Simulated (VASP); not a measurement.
# A VASP study of La2O3 (PBE + D3(BJ)): structure first, properties next, part 3 of 5

What structure and properties does PBE + D3(BJ) give La2O3, and how near are they to the measured ones? The start is a computed cell from the Materials Project.

VASP 6.6.1; PBE with D3(BJ); plane waves and PAW (La, O).

So far, gap on the k-mesh (eV): step 2 (full relaxation (PBE + D3(BJ))) 3.90; step 3 (density, ELF and potential (PBE + D3(BJ))) 3.90. The relaxed cell has a = 3.919, c = 6.099 Å (conventional setting).

### 4. Band structure (PBE + D3(BJ))

The mesh alone shows little of the dispersion and can miss band extrema, so KPOINTS_OPT adds a path through the symmetry points after the self-consistent cycle.

Contents of INCAR:

```
SYSTEM = La2O3
PREC = Accurate
ENCUT = 520
EDIFF = 1E-06
NELM = 100
ISMEAR = 0
SIGMA = 0.05
LREAL = .FALSE.
ALGO = Normal
GGA = PE
IVDW = 12
NBANDS = 35
LASPH = .TRUE.
LORBIT = 11
LWAVE = .FALSE.
LCHARG = .FALSE.
KPAR = 4
```

Contents of POSCAR:

```
La2O3
1.0
    3.9189284671      0.0000000000      0.0000000000
   -1.9594642336      3.3938916082      0.0000000000
    0.0000000000      0.0000000000      6.0994559889
La O
2 3
Direct
    0.6666666700      0.3333333300      0.7541538505
    0.3333333300      0.6666666700      0.2458461495
    0.6666666700      0.3333333300      0.3540896944
    0.3333333300      0.6666666700      0.6459103056
    0.0000000000      0.0000000000      0.0000000000
```

Contents of KPOINTS:

```
Automatic mesh
0
Gamma
8 8 5
0 0 0
```

Contents of KPOINTS_OPT:

```
Line mode
16
Line-mode
Reciprocal
  0.00000000   0.00000000   0.00000000 GAMMA
  0.50000000   0.00000000   0.00000000 M

  0.50000000   0.00000000   0.00000000 M
  0.33333333   0.33333333   0.00000000 K

  0.33333333   0.33333333   0.00000000 K
  0.00000000   0.00000000   0.00000000 GAMMA

  0.00000000   0.00000000   0.00000000 GAMMA
  0.00000000   0.00000000   0.50000000 A

  0.00000000   0.00000000   0.50000000 A
  0.50000000   0.00000000   0.50000000 L

  0.50000000   0.00000000   0.50000000 L
  0.33333333   0.33333333   0.50000000 H

  0.33333333   0.33333333   0.50000000 H
  0.00000000   0.00000000   0.50000000 A

  0.50000000   0.00000000   0.50000000 L
  0.50000000   0.00000000   0.00000000 M

  0.33333333   0.33333333   0.00000000 K
  0.33333333   0.33333333   0.50000000 H
```

Potentials, in the order of the species: La and O (PBE family, release 64).

Started as:

```console
> mpirun -np 4 vasp_std
```

The log of the run:

```text
[... set-up lines as in an earlier step ...]
 entering main loop
       N       E                     dE             d eps       ncg     rms          rms(c)
DAV:   1     0.455203133509E+03    0.45520E+03   -0.14983E+04  3136   0.175E+03
DAV:   2     0.722528488306E+02   -0.38295E+03   -0.32147E+03  3126   0.304E+02
DAV:   3    -0.381885189256E+02   -0.11044E+03   -0.10167E+03  3939   0.171E+02
DAV:   4    -0.469849279658E+02   -0.87964E+01   -0.87497E+01  4484   0.574E+01
DAV:   5    -0.475171669903E+02   -0.53224E+00   -0.53162E+00  5284   0.127E+01    0.149E+01
DAV:   6    -0.419389754707E+02    0.55782E+01   -0.44039E+01  4656   0.298E+01    0.749E+00
DAV:   7    -0.417974926814E+02    0.14148E+00   -0.39823E+00  5042   0.152E+01    0.356E+00
DAV:   8    -0.418096530025E+02   -0.12160E-01   -0.48640E-01  4864   0.454E+00    0.990E-01
DAV:   9    -0.418049778274E+02    0.46752E-02   -0.94476E-02  5248   0.190E+00    0.269E-01
DAV:  10    -0.418068702074E+02   -0.18924E-02   -0.10265E-02  4712   0.548E-01    0.134E-01
DAV:  11    -0.418080947131E+02   -0.12245E-02   -0.24593E-03  4632   0.295E-01    0.573E-02
DAV:  12    -0.418081548368E+02   -0.60124E-04   -0.59830E-04  4608   0.148E-01    0.256E-02
DAV:  13    -0.418081908748E+02   -0.36038E-04   -0.33443E-04  4800   0.950E-02    0.254E-02
DAV:  14    -0.418081860073E+02    0.48675E-05   -0.11660E-04  4760   0.644E-02    0.501E-03
DAV:  15    -0.418081862247E+02   -0.21743E-06   -0.15139E-05  4600   0.243E-02    0.421E-03
DAV:  16    -0.418081858695E+02    0.35526E-06   -0.16879E-06  2640   0.103E-02
   1 F= -.43112232E+02 E0= -.43112232E+02  d E =-.102522E-10
 Start KPOINTS_OPT (optional k-point list driver)
k-point batch [1-40\144]
       N       E                     dE             ncg
DAV:   1     0.119660157485E+05   -0.27651E+05     3184
DAV:   2    -0.223324192885E+04   -0.14199E+05     3239
DAV:   3    -0.574775675345E+04   -0.35145E+04     3996
DAV:   4    -0.604538449230E+04   -0.29763E+03     4509
DAV:   5    -0.606506034799E+04   -0.19676E+02     5413
DAV:   6    -0.606610295741E+04   -0.10426E+01     4999
DAV:   7    -0.606618291400E+04   -0.79957E-01     5376
DAV:   8    -0.606618740229E+04   -0.44883E-02     4901
DAV:   9    -0.606618771865E+04   -0.31636E-03     5352
DAV:  10    -0.606618773657E+04   -0.17918E-04     4325
DAV:  11    -0.606618773744E+04   -0.86842E-06     3520
[...]
k-point batch [121-144\144]
       N       E                     dE             ncg
DAV:   1     0.226537523272E+05   -0.25971E+05     1808
DAV:   2     0.140989899263E+05   -0.85548E+04     1968
DAV:   3     0.118737535677E+05   -0.22252E+04     2345
DAV:   4     0.116552270119E+05   -0.21853E+03     2622
DAV:   5     0.116404380542E+05   -0.14789E+02     3232
DAV:   6     0.116397535768E+05   -0.68448E+00     2989
DAV:   7     0.116397018122E+05   -0.51765E-01     3224
DAV:   8     0.116396990516E+05   -0.27606E-02     2960
DAV:   9     0.116396988922E+05   -0.15938E-03     3192
DAV:  10     0.116396988836E+05   -0.86630E-05     2552
DAV:  11     0.116396988832E+05   -0.39488E-06     1856
```

The job ended after 1.8 min (4 MPI ranks of AMD EPYC 7R43, shared host; peak memory 1.2 GiB; 7.1 min of CPU time).

Parts of OUTCAR (step 4):

```text
The static configuration has the point symmetry D_3d.

 Found     40 irreducible k-points:

   k-points           NKPTS =     40   k-points in BZ     NKDIM =     40   number of bands    NBANDS=     35

   NELECT =      40.0000    total number of electrons

 E-fermi :   6.2448

 k-point     1 :       0.0000    0.0000    0.0000
  band No.  band energies     occupation
    ...
     16       3.9629      2.00000
     17       4.3834      2.00000
     18       5.6667      2.00000
     19       5.6667      2.00000
     20       5.9367      2.00000
     21      10.4040      0.00000
     22      10.6731      0.00000
     23      10.6731      0.00000
     24      11.2760      0.00000
     25      11.4728      0.00000
    ...

 k-point     2 :       0.1250   -0.0000    0.0000
  band No.  band energies     occupation
    ...
     16       4.0251      2.00000
     17       4.7826      2.00000
     18       5.4474      2.00000
     19       5.6559      2.00000
     20       5.8790      2.00000
     21      10.5058      0.00000
     22      10.6887      0.00000
     23      10.7860      0.00000
     24      11.3059      0.00000
     25      11.4191      0.00000
    ...

 Edisp (eV)   -1.30405

  Total      -0.00204    -0.00204    -0.02416     0.00000    -0.00000    -0.00000
  in kB      -0.04030    -0.04030    -0.47707     0.00000    -0.00000    -0.00000
  external pressure =       -0.19 kB  Pullay stress =        0.00 kB

 POSITION                                       TOTAL-FORCE (eV/Angst)
 -----------------------------------------------------------------------------------
      1.95946      1.13130      4.59993        -0.000000      0.000000      0.008028
     -0.00000      2.26259      1.49953         0.000000     -0.000000     -0.008028
      1.95946      1.13130      2.15975        -0.000000      0.000000     -0.007649
     -0.00000      2.26259      3.93970         0.000000      0.000000      0.007649
      0.00000      0.00000      0.00000        -0.000000      0.000000      0.000000
 -----------------------------------------------------------------------------------
    total drift:                                0.000000      0.000000      0.000000

  FREE ENERGIE OF THE ION-ELECTRON SYSTEM (eV)
  ---------------------------------------------------
  free  energy   TOTEN  =       -43.1122319829 eV

  energy  without entropy=      -43.1122319829  energy(sigma->0) =      -43.11223198

 total charge
# of ion       s       p       d       f       tot
--------------------------------------------------
    1        2.020   5.698   0.652   0.247   8.617
    2        2.020   5.698   0.652   0.247   8.617
    3        1.571   3.468   0.000   0.000   5.038
    4        1.571   3.468   0.000   0.000   5.038
    5        1.557   3.384   0.000   0.000   4.941
--------------------------------------------------
tot          8.737  21.716   1.303   0.495  32.252

[... 7 parts as in an earlier step ...]

[... 5 further parts left out ...]
```

Spin-orbit coupling is off here; it can split and shift levels that hold much weight on La by tenths of an eV or more.

Numbers from this step:

| Item | Value |
| --- | --- |
| bands | 35 |
| Fermi energy | 6.245 eV |
| pressure | -0.01859 GPa |
| least gap on mesh and path | 3.871 eV |
| least direct gap on mesh and path | 3.977 eV |
| valence top at k | 0.2444, 0.2444, 0.5 |
| least direct gap at k | 0.3333, 0.3333, 0 |

Electronic bands along the path, in eV, zero at the valence-band top; v1 is the highest filled band, c1 the lowest empty one:

| point | v4 | v3 | v2 | v1 | c1 | c2 | c3 | c4 |
| --- | --- | --- | --- | --- | --- | --- | --- | --- |
| Γ | -1.67 | -0.39 | -0.39 | -0.12 | 4.35 | 4.62 | 4.62 | 5.22 |
| 0.47 of the way | -0.98 | -0.90 | -0.39 | -0.23 | 4.27 | 4.70 | 4.94 | 5.31 |
| M | -0.73 | -0.65 | -0.41 | -0.30 | 3.87 | 4.75 | 5.21 | 5.24 |
| 0.53 of the way | -0.81 | -0.69 | -0.50 | -0.29 | 3.93 | 4.66 | 5.01 | 5.12 |
| K | -0.83 | -0.83 | -0.81 | -0.09 | 3.88 | 4.77 | 4.77 | 5.03 |
| 0.53 of the way | -0.91 | -0.80 | -0.57 | -0.17 | 4.25 | 4.61 | 5.02 | 5.24 |
| Γ | -1.67 | -0.39 | -0.39 | -0.12 | 4.35 | 4.62 | 4.62 | 5.22 |
| 0.47 of the way | -1.33 | -0.39 | -0.35 | -0.35 | 4.47 | 4.68 | 4.68 | 5.24 |
| A | -1.00 | -0.80 | -0.29 | -0.29 | 4.73 | 4.75 | 4.75 | 5.00 |
| 0.47 of the way | -1.35 | -0.53 | -0.33 | -0.12 | 4.47 | 4.88 | 4.92 | 5.11 |
| L | -0.94 | -0.72 | -0.36 | 0.00 | 4.43 | 4.66 | 5.10 | 5.24 |
| 0.47 of the way | -0.89 | -0.61 | -0.18 | -0.06 | 4.49 | 4.55 | 5.07 | 5.16 |
| H | -0.57 | -0.28 | -0.28 | -0.22 | 4.28 | 4.87 | 4.96 | 4.96 |
| 0.53 of the way | -1.16 | -0.57 | -0.28 | -0.11 | 4.53 | 4.74 | 4.98 | 5.14 |
| A | -1.00 | -0.80 | -0.29 | -0.29 | 4.73 | 4.75 | 4.75 | 5.00 |
| jump to L | -0.94 | -0.72 | -0.36 | 0.00 | 4.43 | 4.66 | 5.10 | 5.24 |
| 0.47 of the way | -0.89 | -0.57 | -0.38 | -0.18 | 4.14 | 4.75 | 5.14 | 5.26 |
| M | -0.73 | -0.65 | -0.41 | -0.30 | 3.87 | 4.75 | 5.21 | 5.24 |
| jump to K | -0.83 | -0.83 | -0.81 | -0.09 | 3.88 | 4.77 | 4.77 | 5.03 |
| 0.47 of the way | -0.71 | -0.52 | -0.52 | -0.14 | 4.03 | 4.88 | 4.88 | 4.99 |
| H | -0.57 | -0.28 | -0.28 | -0.22 | 4.28 | 4.87 | 4.96 | 4.96 |

Of the projections kept (La, O), the largest for each band there, as a share of the weight inside these atoms' spheres; weight between the spheres isn't counted:

| point | v4 | v3 | v2 | v1 | c1 | c2 | c3 | c4 |
| --- | --- | --- | --- | --- | --- | --- | --- | --- |
| Γ | O 0.86 | O 0.87 | O 0.87 | O 0.90 | La 0.95 | La 1.00 | La 1.00 | La 0.89 |
| M | O 0.84 | O 0.81 | O 0.83 | O 0.87 | La 0.84 | La 0.98 | La 1.00 | La 0.94 |
| K | O 0.83 | O 0.83 | O 0.86 | O 0.83 | La 0.83 | La 0.94 | La 0.94 | La 1.00 |
| Γ | O 0.86 | O 0.87 | O 0.87 | O 0.90 | La 0.95 | La 1.00 | La 1.00 | La 0.89 |
| A | O 0.90 | O 0.89 | O 0.87 | O 0.87 | La 0.96 | La 0.99 | La 0.99 | La 0.98 |
| L | O 0.84 | O 0.86 | O 0.83 | O 0.90 | La 0.91 | La 0.88 | La 1.00 | La 0.99 |

The path lowers the gap by 0.03 eV against the mesh alone, so a band edge lies off the mesh.

### 5. Total and projected DOS (PBE + D3(BJ))

Here the states are counted by energy and projected on the atoms. The mesh is finer than in the run before.

INCAR, as its differences from that of step 4:

```diff
@@ -5,3 +5,3 @@
 NELM = 100
-ISMEAR = 0
+ISMEAR = -5
 SIGMA = 0.05
@@ -17 +17,2 @@
 KPAR = 4
+NEDOS = 2001
```

POSCAR is that of step 4.

Contents of KPOINTS:

```
Automatic mesh
0
Gamma
12 12 7
0 0 0
```

Started as:

```console
> mpirun -np 4 vasp_std
```

The log of the run:

```text
[... set-up lines as in an earlier step ...]
 entering main loop
       N       E                     dE             d eps       ncg     rms          rms(c)
DAV:   1     0.451157725584E+03    0.45116E+03   -0.15044E+04  8827   0.176E+03
DAV:   2     0.698532043450E+02   -0.38130E+03   -0.32101E+03  8710   0.302E+02
DAV:   3    -0.389209115021E+02   -0.10877E+03   -0.10222E+03 10930   0.171E+02
DAV:   4    -0.470065295889E+02   -0.80856E+01   -0.80466E+01 12480   0.554E+01
DAV:   5    -0.475159432910E+02   -0.50941E+00   -0.50879E+00 14824   0.124E+01    0.149E+01
DAV:   6    -0.419346083205E+02    0.55813E+01   -0.44077E+01 12960   0.298E+01    0.750E+00
DAV:   7    -0.417969082348E+02    0.13770E+00   -0.40021E+00 14113   0.153E+01    0.356E+00
DAV:   8    -0.418107308298E+02   -0.13823E-01   -0.50152E-01 13584   0.461E+00    0.988E-01
DAV:   9    -0.418049489443E+02    0.57819E-02   -0.10091E-01 14632   0.199E+00    0.256E-01
DAV:  10    -0.418068554217E+02   -0.19065E-02   -0.95099E-03 13064   0.533E-01    0.125E-01
DAV:  11    -0.418080542685E+02   -0.11988E-02   -0.20649E-03 13029   0.263E-01    0.399E-02
DAV:  12    -0.418081252687E+02   -0.71000E-04   -0.34341E-04 13080   0.116E-01    0.207E-02
DAV:  13    -0.418081600456E+02   -0.34777E-04   -0.22216E-04 12725   0.756E-02    0.221E-02
DAV:  14    -0.418081551921E+02    0.48535E-05   -0.76058E-05 13240   0.532E-02    0.443E-03
DAV:  15    -0.418081558238E+02   -0.63173E-06   -0.98572E-06 11909   0.198E-02
   1 F= -.43112202E+02 E0= -.43112202E+02  d E =0.000000E+00
```

The job ended after 86 s (4 MPI ranks; peak memory 1.6 GiB; 5.7 min of CPU time).

OUTCAR, selected parts (step 5):

```text
   k-points           NKPTS =    112   k-points in BZ     NKDIM =    112   number of bands    NBANDS=     35

   NELECT =      40.0000    total number of electrons

 E-fermi :   6.0595

 k-point     1 :       0.0000    0.0000    0.0000
  band No.  band energies     occupation
    ...
     16       3.9635      2.00000
     17       4.3837      2.00000
     18       5.6669      2.00000
     19       5.6669      2.00000
     20       5.9373      2.00000
     21      10.4040      0.00000
     22      10.6730      0.00000
     23      10.6730      0.00000
     24      11.2760      0.00000
     25      11.4727      0.00000
    ...

 Edisp (eV)   -1.30405

  Total      -0.00833    -0.00833    -0.03238     0.00000    -0.00000     0.00000
  in kB      -0.16455    -0.16455    -0.63946     0.00000    -0.00000     0.00000
  external pressure =       -0.32 kB  Pullay stress =        0.00 kB

 POSITION                                       TOTAL-FORCE (eV/Angst)
 -----------------------------------------------------------------------------------
      1.95946      1.13130      4.59993         0.000000     -0.000000      0.007456
     -0.00000      2.26259      1.49953         0.000000      0.000000     -0.007456
      1.95946      1.13130      2.15975        -0.000000      0.000000     -0.007685
     -0.00000      2.26259      3.93970        -0.000000      0.000000      0.007685
      0.00000      0.00000      0.00000         0.000000      0.000000      0.000000
 -----------------------------------------------------------------------------------
    total drift:                                0.000000      0.000000      0.000000

  FREE ENERGIE OF THE ION-ELECTRON SYSTEM (eV)
  ---------------------------------------------------
  free  energy   TOTEN  =       -43.1122019372 eV

  energy  without entropy=      -43.1122019372  energy(sigma->0) =      -43.11220194

[... 6 parts as in an earlier step ...]

[... 10 further parts left out ...]
```

Numbers from this step:

* SCF cycles: 15
* irreducible k-points: 112
* Fermi energy: 6.059 eV
* pressure: -0.03229 GPa
* valence top at k: 0.25, 0.25, 0.4286
* gap on the k-mesh: 3.884 eV
* least direct gap on the k-mesh: 3.976 eV

The density of states has structure finer than the step of the table below, so its rows give means over 1 eV, whole bins alone (the curve runs from -12.0 to 5.38 eV). Peaks (eV: height): total -11.5: 5.50, -2.0: 9.79, -0.3: 10.9, 4.7: 9.92; O p -2.5: 3.79, -2.0: 5.04, -1.2: 4.12, -0.3: 6.78; La d -2.5: 0.847, -2.0: 1.13, 4.4: 0.923, 4.7: 1.76; La p -11.5: 3.79, -0.3: 0.461.

States under -12.0 eV and over 5.4 eV are left out. Density of states against energy, zero at the valence-band top; means over each step; values in states/eV/cell:

| energy (eV) | total | O p | La f | La d | La p | O s |
| --- | --- | --- | --- | --- | --- | --- |
| -11 | 0.500 | 0.00125 | 0.00100 | 0.00303 | 0.341 | 0.130 |
| -10 | 0 | 0 | 0 | 0 | 0 | 0 |
| -9 | 0 | 0 | 0 | 0 | 0 | 0 |
| -8 | 0 | 0 | 0 | 0 | 0 | 0 |
| -7 | 0 | 0 | 0 | 0 | 0 | 0 |
| -6 | 0 | 0 | 0 | 0 | 0 | 0 |
| -5 | 0 | 0 | 0 | 0 | 0 | 0 |
| -4 | 0 | 0 | 0 | 0 | 0 | 0 |
| -3 | 0.825 | 0.390 | 0.00821 | 0.0840 | 0.0129 | 9.9e-4 |
| -2 | 6.93 | 3.58 | 0.111 | 0.721 | 0.201 | 0.00811 |
| -1 | 5.93 | 3.45 | 0.177 | 0.325 | 0.207 | 0.00947 |
| 0 | 4.30 | 2.71 | 0.170 | 0.0781 | 0.178 | 0.00229 |
| 1 | 0 | 0 | 0 | 0 | 0 | 0 |
| 2 | 0 | 0 | 0 | 0 | 0 | 0 |
| 3 | 0 | 0 | 0 | 0 | 0 | 0 |
| 4 | 1.79 | 0.138 | 0.606 | 0.415 | 0.0101 | 0.00269 |

The gap on this mesh is 3.88 eV. In the top eV of the valence band the largest shares in the PAW spheres are O p 61 %. The rest lies in smaller channels or between the spheres.

(Part 3 of 5 ends here.)

[Lines on the potential files, build, host, timing and source positions are cut from VASP's logs without a mark.]

[Logs are printed without paths, hosts, clocks, repeated set-up lines and the standing remarks that a program may print on its own settings, such as how far it seeks lower states.]

[Hosts, paths, dates, database ids (printed as entryN), source tags and the programs' standing remarks are cut or masked in the printed files.]

[A measured line is paired with the nearest computed mode of its activity, which favours agreement.]

[In band tables of VASP the shares of atoms and orbitals are scaled to a sum of 1 inside the atoms' spheres.]
